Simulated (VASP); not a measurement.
Elastic constants (GPa) of a crystal from LDA (Ceperley-Alder, Perdew-Zunger), VASP's LDA PAW potentials (set 64) (VASP):

```tsv
	xx	yy	zz	yz	xz	xy
xx	84.2	48.6	48.6	0.0	0.0	0.0
yy	48.6	84.2	48.6	0.0	0.0	0.0
zz	48.6	48.6	84.2	0.0	0.0	0.0
yz	0.0	0.0	0.0	36.7	0.0	0.0
xz	0.0	0.0	0.0	0.0	36.7	0.0
xy	0.0	0.0	0.0	0.0	0.0	36.7
```

Work out the Voigt, Reuss and Hill moduli, Young's modulus and Poisson's ratio.

All eigenvalues are positive (smallest 35.6 GPa), so the crystal is elastically stable. K_V = (C11+C22+C33+2(C12+C13+C23))/9 = (252.6 + 2×145.8)/9 = 60.5 GPa; G_V = (252.6 − 145.8 + 3×110.1)/15 = 29.1 GPa. From the compliances, K_R = 60.5 GPa and G_R = 25.8 GPa. Hill: K = 60.5 GPa, G = 27.4 GPa, E = 9KG/(3K+G) = 71.5 GPa, ν = (3K−2G)/(2(3K+G)) = 0.303. K/G = 2.20, above Pugh's 1.75; universal anisotropy A^U = 0.66.

With a density of 5.74 g/cm³, what are the mean sound speeds?

v_l = √((K+4G/3)/ρ) = 4.11 km/s and v_t = √(G/ρ) = 2.19 km/s. The crystal is InAs (space group F-43m), cubic.

The structure comes from a computed database's InAs entry (F-43m); how it stands against other phases isn't given here. It was relaxed first.
